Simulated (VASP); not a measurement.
Consider the following.

```
CELL_PARAMETERS angstrom
      3.11746     0.00000     0.00000
     -1.55873     2.69980     0.00000
      0.00000     0.00000     5.06149
ATOMIC_POSITIONS crystal
  Cl 0.33333 0.66667 0.25000
  Cl 0.66667 0.33333 0.75000
```

These are PBE GGA, VASP's PBE PAW potentials (set 64) (plane waves; VASP) values and carry that method's errors. Run with 300 eV cut-off, 6×6×4 Γ-centred mesh, Fermi-Dirac smearing of 0.10 eV, potentials Cl.

At this cut-off the stress carries a Pulay error, which pulls relaxed volumes low.

Problem. The ions, cell shape and volume are relaxed. What does this cell relax into?

Solution. 
```
CELL_PARAMETERS angstrom
      3.49159     0.00000     0.00000
     -1.74580     3.02381     0.00000
      0.00000     0.00000     4.00849
ATOMIC_POSITIONS crystal
  Cl 0.33333 0.66667 0.25000
  Cl 0.66667 0.33333 0.75000
```
Space group P6_3/mmc (194), at a tolerance of 0.03 Å.

Problem. How do energy and volume change from the first to the last step?

Solution. The energy (σ→0) changes by -159.0 meV/atom and the volume by -0.7 %, in 36 ionic steps.

The first 25 of the 36 steps:

```tsv
step	E(σ→0) (eV)	max force (eV/Å)	pressure (GPa)	volume (Å³)
1	-1.7949	0.000	0.16	42.60
2	-1.7947	0.000	0.03	42.73
3	-1.7945	0.000	-0.02	42.85
4	-1.7941	0.000	-0.24	43.08
5	-1.7941	0.000	-0.24	43.10
6	-1.7941	0.000	-0.29	43.17
7	-1.7943	0.000	-0.42	43.31
8	-1.7953	0.000	-0.63	43.59
9	-1.8002	0.000	-1.06	44.14
10	-1.8215	0.000	-1.94	45.23
11	-1.8735	0.000	-3.68	47.31
12	-1.8694	0.000	-6.97	51.07
13	-1.8877	0.000	-4.37	48.17
14	-1.8923	0.000	-4.71	48.58
15	-1.8923	0.000	-4.72	48.59
16	-1.8923	0.000	-4.73	48.61
17	-1.8924	0.000	-4.77	48.65
18	-1.8926	0.000	-4.83	48.73
19	-1.8927	0.000	-4.96	48.89
20	-1.8927	0.000	-4.87	48.78
21	-1.8928	0.000	-4.88	48.78
22	-1.8932	0.000	-4.87	48.77
23	-1.8941	0.000	-4.86	48.76
24	-1.8958	0.000	-4.85	48.73
25	-1.8991	0.000	-4.83	48.67
```

The structure was generated: it is a hypothetical hexagonal packing of single Cl atoms, not the molecular crystal of Cl2 that chlorine forms. This run relaxes it. Symmetry was kept, so distortions that lower it aren't found. The k-mesh is coarse (spacing up to 0.39 per Å, 2π included), so the numbers may not be converged in it. The run is one of a series of settings (EDIFFG = -0.01, IBRION = 2, ISIF = 3, NSW = 50 against the base run), some of them coarse on purpose.
